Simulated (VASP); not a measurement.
Input:

```yaml
crystal:
  lattice:
    - [2.00672, 1.15858, 7.45782]
    - [-2.00672, 1.15858, 7.45782]
    - [0.00000, -2.31716, 7.45782]
  atoms:
    - { symbol: Ba, position: [0.26598, 0.26598, 0.26598] }
    - { symbol: Ba, position: [0.73402, 0.73402, 0.73402] }
    - { symbol: N, position: [0.00000, 0.00000, 0.00000] }
```

Level of theory: PBE GGA with D3 dispersion (Becke-Johnson damping), VASP's PBE PAW potentials (set 64) (plane waves; VASP 6.6.1). Numerical set-up: 520 eV cut-off, Gaussian smearing of 0.050 eV, potentials Ba_sv N.

Unless said otherwise, spin-orbit coupling is left out, though it shifts the bands of the heavy elements here.

Estimate the band gap (along the path) with the smallest direct gap where there is one.

| Quantity | Result |
|---|---|
| band gap (along the path) | none (metal, semimetal or under 0.01 eV) |

Only differences to runs with the same potentials and settings are physical.

The structure comes from a measured Ba2N entry (R-3m) of the Crystallography Open Database, whose conditions weren't checked. It was relaxed first. The electron count is odd and the run is not spin-polarised, which forces a metal.
